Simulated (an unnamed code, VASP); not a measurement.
# Cross-check of GaN between VASP and the unnamed code

One calculation is typed for both programs; each brings its own data sets. How far apart do they land? The cell is taken from a series of runs on this material, whose earlier steps may have relaxed, scaled, displaced or heated it; both programs get it as it stands.

Program: the unnamed code. Level of theory: plane waves, with VASP 6.6.1 beside it; PBE. Results are calculated unless marked as measured.

## 1. The starting structure

The cell holds 2 atoms: 1 Ga and 1 N. Its edges and angles: a = 3.212 Å, b = 3.260 Å, c = 23.800 Å, α = 90.0°, β = 90.0°, γ = 119.5°. Vacuum lies along c.

## 2. VASP: zone-centre phonons, PBE, pair 1

Second derivatives magnify differences that forces hide, and they need a tight electronic threshold.

Lines of VASP's logs that name or quote its potential files are left out.

The input, INCAR:

```
SYSTEM = GaN
PREC = Accurate
ENCUT = 600
EDIFF = 1E-08
NELM = 120
ISMEAR = 0
SIGMA = 0.01
LREAL = .FALSE.
ALGO = Normal
GGA = PE
NBANDS = 15
LORBIT = 11
LWAVE = .FALSE.
LCHARG = .FALSE.
ISIF = 2
IBRION = 8
LASPH = .TRUE.
GGA_COMPAT = .FALSE.
EFERMI = MIDGAP
NELMDL = -8
KPAR = 2
```

The input, POSCAR:

```
GaN
1.0
    3.2121250345      0.0000000000      0.0000000000
   -1.6060625173      2.8374175176      0.0000000000
    0.0000000000      0.0000000000     23.8000000000
Ga N
1 1
Direct
    0.3345787585      0.6691575170      0.4201680672
    0.6654212415      0.3308424830      0.4201680672
```

The input, KPOINTS:

```
Automatic mesh
0
Gamma
9 9 1
0 0 0
```

PAW data sets: Ga_d and N (PBE family, release 64).

The run is started by

```bash
mpirun -np 2 vasp_std
```

Numbers of over 12 decimals in the logs are rounded to 6 here.

Output:

```text
[banner, memory and clock lines left out]
running    2 mpi-ranks, on    1 nodes
 distrk:  each k-point on    1 cores,    2 groups
 distr:  one band on    1 cores,    1 groups

 POSCAR found type information on POSCAR GaN
 POSCAR found :  2 types and       2 ions
 LDA part: xc-table for (Slater+PW92), standard interpolation
 POSCAR, INCAR and KPOINTS ok, starting setup
 FFT: planning ... GRIDC
 FFT: planning ... GRID_SOFT
 FFT: planning ... GRID
 WAVECAR not read
 entering main loop
       N       E                     dE             d eps       ncg     rms          rms(c)
DAV:   1     0.122270272051E+03    0.12227E+03   -0.82239E+03   766   0.108E+03
DAV:   2     0.764423844244E+01   -0.11463E+03   -0.10431E+03  1006   0.226E+02
DAV:   3    -0.133337938446E+02   -0.20978E+02   -0.20757E+02   911   0.918E+01
DAV:   4    -0.142671239959E+02   -0.93333E+00   -0.93167E+00   983   0.249E+01
DAV:   5    -0.142814489904E+02   -0.14325E-01   -0.14324E-01   981   0.270E+00
DAV:   6    -0.142818997279E+02   -0.45074E-03   -0.45073E-03  1000   0.420E-01
DAV:   7    -0.142819064505E+02   -0.67226E-05   -0.67226E-05  1023   0.526E-02
DAV:   8    -0.142819067530E+02   -0.30252E-06   -0.30262E-06  1061   0.102E-02    0.877E+00
DAV:   9    -0.114734873914E+02    0.28084E+01   -0.11391E+01  1182   0.492E+01    0.304E+00
DAV:  10    -0.115018304363E+02   -0.28343E-01   -0.88409E-01   953   0.909E+00    0.221E+00
DAV:  11    -0.114728091269E+02    0.29021E-01   -0.38691E-01  1051   0.989E+00    0.140E+00
DAV:  12    -0.114426517563E+02    0.30157E-01   -0.13298E-01  1233   0.622E+00    0.450E-01
DAV:  13    -0.114437857626E+02   -0.11340E-02   -0.10105E-02   778   0.802E-01    0.432E-01
DAV:  14    -0.114453970497E+02   -0.16113E-02   -0.10947E-02  1075   0.154E+00    0.327E-01
[...]
DAV:  26    -0.114405374433E+02   -0.43342E-05   -0.11291E-05  1047   0.527E-02    0.545E-03
DAV:  27    -0.114405402647E+02   -0.28214E-05   -0.22597E-06  1035   0.184E-02    0.969E-04
DAV:  28    -0.114405410672E+02   -0.80244E-06   -0.51508E-07  1061   0.735E-03    0.379E-03
DAV:  29    -0.114405415621E+02   -0.49493E-06   -0.34499E-07  1014   0.105E-02    0.139E-03
DAV:  30    -0.114405417487E+02   -0.18661E-06   -0.72732E-08   952   0.242E-03    0.602E-04
DAV:  31    -0.114405417944E+02   -0.45705E-07   -0.67790E-09   690   0.764E-04    0.297E-04
DAV:  32    -0.114405418166E+02   -0.22150E-07   -0.87234E-09   694   0.100E-03    0.809E-05
DAV:  33    -0.114405418236E+02   -0.70745E-08   -0.26976E-09   704   0.491E-04
   1 F= -.11440542E+02 E0= -.11440542E+02  d E =0.000000E+00
 Linear response reoptimize wavefunctions to high precision
DAV:   1    -0.114405418257E+02   -0.20250E-08   -0.95100E-10   755   0.346E-04
DAV:   2    -0.114405418257E+02   -0.17280E-10   -0.11745E-10   718   0.107E-04
 Linear response DOF=           6
 Linear response progress:
  Degree of freedom:   1/  6
       N       E                     dE             d eps       ncg     rms          rms(c)
RMM:   1    -0.165573052731E+00   -0.16557E+00    0.15209E-02  1601   0.800E+00
RMM:   2    -0.161671506922E+00    0.39015E-02   -0.39273E-02  2249   0.154E+00    0.762E-02
RMM:   3    -0.161568281061E+00    0.10323E-03   -0.25372E-03  2406   0.394E-01    0.453E-02
RMM:   4    -0.161200130374E+00    0.36815E-03   -0.24811E-04  2516   0.133E-01    0.678E-03
RMM:   5    -0.161170885241E+00    0.29245E-04   -0.30292E-05  2598   0.445E-02    0.322E-03
RMM:   6    -0.161167279141E+00    0.36061E-05   -0.58004E-06  2549   0.171E-02    0.671E-04
RMM:   7    -0.161166231632E+00    0.10475E-05   -0.94501E-07  2656   0.660E-03    0.408E-04
RMM:   8    -0.161166675304E+00   -0.44367E-06   -0.23049E-07  2536   0.293E-03    0.849E-05
RMM:   9    -0.161166496917E+00    0.17839E-06   -0.79477E-08  2629   0.125E-03    0.246E-05
RMM:  10    -0.161166389491E+00    0.10743E-06   -0.20221E-08  2603   0.582E-04    0.133E-05
RMM:  11    -0.161166345328E+00    0.44163E-07   -0.18035E-09  2618   0.295E-04    0.360E-06
RMM:  12    -0.161166349050E+00   -0.37223E-08    0.89138E-09  2664   0.158E-04    0.257E-06
 first order change of Fermi-energy   0.28133E-03
 force on displaced ion       1 direction 1 : -18.777   0.004   0.000
 Linear response progress:
  Degree of freedom:   2/  6
       N       E                     dE             d eps       ncg     rms          rms(c)
RMM:   1    -0.166236740679E+00   -0.16624E+00    0.37528E-04   978   0.785E+00
RMM:   2    -0.162010123733E+00    0.42266E-02   -0.39761E-02  1387   0.153E+00    0.775E-02
RMM:   3    -0.161900998447E+00    0.10913E-03   -0.29698E-03  1468   0.403E-01    0.453E-02
RMM:   4    -0.161556779947E+00    0.34422E-03   -0.23552E-04  1514   0.137E-01    0.877E-03
RMM:   5    -0.161514792485E+00    0.41987E-04   -0.32178E-05  1569   0.479E-02    0.356E-03
RMM:   6    -0.161512254592E+00    0.25379E-05   -0.47495E-06  1583   0.183E-02    0.144E-03
RMM:   7    -0.161511792132E+00    0.46246E-06   -0.12198E-06  1539   0.784E-03    0.384E-04
RMM:   8    -0.161512043970E+00   -0.25184E-06   -0.38645E-07  1625   0.352E-03    0.191E-04
RMM:   9    -0.161512331593E+00   -0.28762E-06   -0.14201E-07  1544   0.148E-03    0.337E-05
RMM:  10    -0.161512181602E+00    0.14999E-06   -0.28476E-08  1658   0.683E-04    0.173E-05
RMM:  11    -0.161512099854E+00    0.81748E-07   -0.13223E-08  1572   0.342E-04    0.633E-06
[...]
RMM:   9    -0.180967155894E+00   -0.85918E-05   -0.13974E-06  1558   0.315E-03    0.246E-04
RMM:  10    -0.180965577393E+00    0.15785E-05   -0.16060E-07  1597   0.124E-03    0.167E-04
RMM:  11    -0.180964249671E+00    0.13277E-05   -0.13400E-07  1557   0.882E-04    0.775E-05
RMM:  12    -0.180964092982E+00    0.15669E-06   -0.28716E-08  1602   0.504E-04    0.460E-05
RMM:  13    -0.180964660479E+00   -0.56750E-06   -0.43426E-08  1573   0.352E-04    0.170E-05
RMM:  14    -0.180964617527E+00    0.42952E-07   -0.28140E-08  1580   0.155E-04    0.114E-05
RMM:  15    -0.180964531630E+00    0.85897E-07   -0.45739E-08  1586   0.121E-04    0.597E-06
RMM:  16    -0.180964651723E+00   -0.12009E-06   -0.31706E-08  1573   0.702E-05    0.375E-06
RMM:  17    -0.180964616769E+00    0.34954E-07   -0.17945E-08  1574   0.494E-05    0.326E-06
RMM:  18    -0.180964600708E+00    0.16061E-07   -0.13866E-08  1573   0.361E-05    0.113E-06
RMM:  19    -0.180964614327E+00   -0.13619E-07   -0.93456E-09  1564   0.277E-05    0.801E-07
RMM:  20    -0.180964608606E+00    0.57215E-08   -0.67896E-09  1500   0.245E-05    0.226E-07
 first order change of Fermi-energy   0.15729E-02
 force on displaced ion       1 direction 3 :  -0.000   0.009  -3.594
 Linear response progress:
  Degree of freedom:   4/  6
       N       E                     dE             d eps       ncg     rms          rms(c)
RMM:   1    -0.241248917085E+00   -0.24125E+00    0.97881E-02  2739   0.430E+00
RMM:   2    -0.229266501874E+00    0.11982E-01   -0.30095E-02  2156   0.131E+00    0.138E-01
RMM:   3    -0.230801117419E+00   -0.15346E-02   -0.43846E-03  2281   0.440E-01    0.742E-02
RMM:   4    -0.232255795606E+00   -0.14547E-02   -0.61351E-04  2262   0.185E-01    0.186E-02
RMM:   5    -0.232279261701E+00   -0.23466E-04   -0.42337E-05  2371   0.497E-02    0.430E-03
RMM:   6    -0.232265751948E+00    0.13510E-04   -0.34792E-06  2379   0.146E-02    0.171E-03
RMM:   7    -0.232255053332E+00    0.10699E-04   -0.42937E-07  2377   0.470E-03    0.196E-04
RMM:   8    -0.232258483239E+00   -0.34299E-05   -0.39949E-08  2571   0.160E-03    0.815E-05
RMM:   9    -0.232258264580E+00    0.21866E-06   -0.96647E-09  2398   0.540E-04    0.395E-05
RMM:  10    -0.232258686238E+00   -0.42166E-06   -0.31988E-09  2614   0.214E-04    0.402E-06
RMM:  11    -0.232258681482E+00    0.47564E-08   -0.30060E-09  2591   0.894E-05    0.278E-06
 first order change of Fermi-energy  -0.70066E-03
 force on displaced ion       2 direction 1 : -18.776   0.005   0.000
 Linear response progress:
  Degree of freedom:   5/  6
       N       E                     dE             d eps       ncg     rms          rms(c)
RMM:   1    -0.241044280773E+00   -0.24104E+00    0.10337E-01  1634   0.434E+00
RMM:   2    -0.229053125402E+00    0.11991E-01   -0.29305E-02  1311   0.134E+00    0.140E-01
RMM:   3    -0.230623677526E+00   -0.15706E-02   -0.45138E-03  1396   0.459E-01    0.753E-02
RMM:   4    -0.232103584327E+00   -0.14799E-02   -0.69039E-04  1367   0.194E-01    0.187E-02
RMM:   5    -0.232090778198E+00    0.12806E-04   -0.45778E-05  1463   0.520E-02    0.863E-03
RMM:   6    -0.232068148483E+00    0.22630E-04   -0.46561E-06  1467   0.178E-02    0.176E-03
RMM:   7    -0.232064772721E+00    0.33758E-05   -0.39598E-07  1496   0.496E-03    0.106E-03
RMM:   8    -0.232065871475E+00   -0.10988E-05   -0.10349E-07  1519   0.238E-03    0.143E-04
RMM:   9    -0.232064831880E+00    0.10396E-05   -0.13258E-08  1529   0.731E-04    0.648E-05
RMM:  10    -0.232065069637E+00   -0.23776E-06   -0.43454E-09  1595   0.288E-04    0.227E-05
RMM:  11    -0.232064869183E+00    0.20045E-06   -0.30797E-09  1604   0.122E-04    0.879E-06
RMM:  12    -0.232064970427E+00   -0.10124E-06   -0.13233E-09  1613   0.691E-05    0.548E-06
RMM:  13    -0.232064939035E+00    0.31391E-07   -0.26454E-09  1622   0.523E-05    0.321E-06
RMM:  14    -0.232064961616E+00   -0.22581E-07   -0.81483E-09  1627   0.466E-05    0.201E-06
RMM:  15    -0.232064944683E+00    0.16934E-07   -0.51884E-08  1621   0.424E-05    0.856E-07
RMM:  16    -0.232064953039E+00   -0.83565E-08   -0.29749E-07  1559   0.385E-05    0.640E-07
RMM:  17    -0.232064945258E+00    0.77810E-08   -0.14046E-07  1536   0.375E-05    0.385E-07
RMM:  18    -0.232064948063E+00   -0.28045E-08   -0.13941E-07  1468   0.369E-05    0.188E-07
RMM:  19    -0.232064947187E+00    0.87544E-09   -0.28649E-07  1484   0.365E-05    0.114E-07
RMM:  20    -0.232064949384E+00   -0.21963E-08   -0.12937E-07  1468   0.363E-05    0.164E-07
RMM:  21    -0.232064947806E+00    0.15773E-08   -0.24422E-07  1434   0.362E-05    0.778E-08
 first order change of Fermi-energy  -0.10565E-01
 force on displaced ion       2 direction 2 :   0.000 -18.756   0.000
 Linear response progress:
  Degree of freedom:   6/  6
       N       E                     dE             d eps       ncg     rms          rms(c)
RMM:   1    -0.256406529938E+00   -0.25641E+00    0.17619E-01  1437   0.296E+00
RMM:   2    -0.258561827678E+00   -0.21553E-02   -0.66192E-03  1311   0.718E-01    0.115E-01
RMM:   3    -0.259321174187E+00   -0.75935E-03   -0.14913E-03  1512   0.255E-01    0.533E-02
RMM:   4    -0.260277833239E+00   -0.95666E-03   -0.62623E-04  1522   0.134E-01    0.137E-02
RMM:   5    -0.260345332218E+00   -0.67499E-04   -0.48578E-05  1537   0.337E-02    0.328E-03
RMM:   6    -0.260306419284E+00    0.38913E-04   -0.18647E-06  1585   0.884E-03    0.168E-03
RMM:   7    -0.260279021648E+00    0.27398E-04   -0.16516E-06  1605   0.482E-03    0.984E-04
RMM:   8    -0.260273896613E+00    0.51250E-05   -0.55024E-07  1586   0.194E-03    0.608E-04
RMM:   9    -0.260274750315E+00   -0.85370E-06   -0.56339E-07  1585   0.160E-03    0.242E-04
RMM:  10    -0.260278086674E+00   -0.33364E-05   -0.31551E-07  1659   0.119E-03    0.235E-04
RMM:  11    -0.260273866419E+00    0.42203E-05   -0.47889E-08  1477   0.585E-04    0.680E-05
RMM:  12    -0.260274370091E+00   -0.50367E-06   -0.28317E-08  1617   0.335E-04    0.325E-05
RMM:  13    -0.260273877247E+00    0.49284E-06   -0.10675E-08  1615   0.238E-04    0.217E-05
RMM:  14    -0.260274121921E+00   -0.24467E-06    0.39036E-09  1654   0.148E-04    0.756E-06
RMM:  15    -0.260274089824E+00    0.32097E-07    0.20537E-08  1634   0.489E-05    0.585E-06
RMM:  16    -0.260274033654E+00    0.56170E-07    0.11450E-09  1625   0.337E-05    0.133E-06
RMM:  17    -0.260274037425E+00   -0.37705E-08   -0.29785E-08  1579   0.238E-05    0.141E-06
 first order change of Fermi-energy  -0.13204E-03
 force on displaced ion       2 direction 3 :  -0.000   0.003  -3.565
 Linear response finished
```

OUTCAR, selected parts (step 2):

```text
ion  position               nearest neighbor table
   1  0.335  0.669  0.420-   2 1.87   2 1.87   2 1.88
   2  0.665  0.331  0.420-   1 1.87   1 1.87   1 1.88

  LATTYP: Found a base centered orthorhombic cell.
 ALAT       =     3.2121250345
 B/A-ratio  =     1.7666918237
 C/A-ratio  =     7.4094251452

 Subroutine GETGRP returns: Found  4 space group operations
 (whereof  2 operations were pure point group operations)

The static configuration has the point symmetry C_1h.
 The point group associated with its full space group is C_2v.

 Found     25 irreducible k-points:

   k-points           NKPTS =     25   k-points in BZ     NKDIM =     25   number of bands    NBANDS=     15

   dimension x,y,z NGX =    28 NGY =   28 NGZ =  192
   dimension x,y,z NGXF=    56 NGYF=   56 NGZF=  384

   ENCUT  =  600.0 eV  44.10 Ry    6.64 a.u.   6.42  6.51 47.53*2*pi/ulx,y,z

   NELECT =      18.0000    total number of electrons

 k-points in reciprocal lattice and weights: Automatic mesh
   0.00000000  0.00000000  0.00000000       0.012
   0.11111111 -0.00000000  0.00000000       0.049
   0.22222222 -0.00000000  0.00000000       0.049
   0.33333333 -0.00000000  0.00000000       0.049
   0.44444444 -0.00000000  0.00000000       0.049
   0.00000000  0.11111111  0.00000000       0.025
   0.11111111  0.11111111  0.00000000       0.049
   0.22222222  0.11111111  0.00000000       0.049
   0.33333333  0.11111111  0.00000000       0.049
[...]
0.00000000  0.44444444  0.00000000       0.025
   0.11111111  0.44444444  0.00000000       0.025

 average (electrostatic) potential at core
       1 -73.0588       2 -71.3281

  Total       -0.6706149     -1.5500282     -0.0343405      0.0000000      0.0000000      0.0000000
  in kB       -4.9532604    -11.4487362     -0.2536441      0.0000000      0.0000000      0.0000000
  external PRESSURE =      -5.5518802 kB  Pullay stress =       0.0000000 kB

  energy-cutoff  :      600.00
  volume of cell :      216.92
      direct lattice vectors                 reciprocal lattice vectors
     3.212125035  0.000000000  0.000000000     0.311320384  0.176216576  0.000000000
    -1.606062517  2.837417518  0.000000000     0.000000000  0.352433152  0.000000000
     0.000000000  0.000000000 23.800000000     0.000000000  0.000000000  0.042016807

 POSITION                                       TOTAL-FORCE (eV/Angst)
 -----------------------------------------------------------------------------------
     -0.00000      1.89868     10.00000         0.000000     -0.002692      0.000000
      1.60606      0.93874     10.00000        -0.000000      0.002692      0.000000
 -----------------------------------------------------------------------------------
    total drift:                               -0.000002     -0.000382     -0.000126

 Eigenvectors and eigenvalues of the dynamical matrix
 ----------------------------------------------------

   1 f  =   19.838463 THz   124.648738 2PiTHz  661.739889 cm-1    82.045253 meV
             X         Y         Z           dx          dy          dz
     -0.000000  1.898679 10.000000    -0.408944    0.000000   -0.000000
      1.606063  0.938738 10.000000     0.912559   -0.000000    0.000000

   2 f  =   19.826159 THz   124.571432 2PiTHz  661.329482 cm-1    81.994369 meV
             X         Y         Z           dx          dy          dz
     -0.000000  1.898679 10.000000    -0.000000   -0.408742   -0.000000
      1.606063  0.938738 10.000000     0.000000    0.912650    0.000000

   3 f  =    8.650588 THz    54.353246 2PiTHz  288.552548 cm-1    35.775940 meV
             X         Y         Z           dx          dy          dz
     -0.000000  1.898679 10.000000     0.000000    0.000000   -0.410320
      1.606063  0.938738 10.000000    -0.000000    0.000000    0.911942

   4 f/i=    0.000195 THz     0.001228 2PiTHz    0.006517 cm-1     0.000808 meV
             X         Y         Z           dx          dy          dz
     -0.000000  1.898679 10.000000    -0.912559   -0.000000    0.000000
      1.606063  0.938738 10.000000    -0.408944   -0.000000    0.000000

   5 f/i=    0.004191 THz     0.026330 2PiTHz    0.139783 cm-1     0.017331 meV
             X         Y         Z           dx          dy          dz
     -0.000000  1.898679 10.000000     0.000000   -0.912650   -0.000000
      1.606063  0.938738 10.000000     0.000000   -0.408742    0.000000

   6 f/i=    0.013130 THz     0.082498 2PiTHz    0.437970 cm-1     0.054301 meV
             X         Y         Z           dx          dy          dz
     -0.000000  1.898679 10.000000    -0.000000    0.000000    0.911942
      1.606063  0.938738 10.000000     0.000000    0.000000    0.410320

 ELASTIC MODULI CONTR FROM IONIC RELAXATION (kBar)
 Direction    XX          YY          ZZ          XY          YZ          ZX
 --------------------------------------------------------------------------------
 XX         -72.5130     63.0491     -0.2281      0.0000      0.0000     -0.0000
 YY          63.0491    -54.8204      0.1983      0.0000     -0.0000      0.0000
 ZZ          -0.2281      0.1983     -0.0007     -0.0000      0.0000     -0.0000
 XY           0.0000      0.0000     -0.0000    -70.1412     -0.0000      0.0000
 YZ           0.0000     -0.0000      0.0000     -0.0000     -0.0006      0.0000
 ZX          -0.0000      0.0000     -0.0000      0.0000      0.0000     -0.0000
 --------------------------------------------------------------------------------
```

[end of part 1 of 3]

[Lines on the potential files, build, host, timing and source positions are cut from VASP's logs without a mark.]

[Logs are printed without paths, hosts, clocks, repeated set-up lines and the standing remarks that a program may print on its own settings, such as how far it seeks lower states.]

[Hosts, paths, dates, database ids (printed as entryN), source tags and the programs' standing remarks are cut or masked in the printed files.]

[VASP runs that did not converge can be left out without a line of their own.]
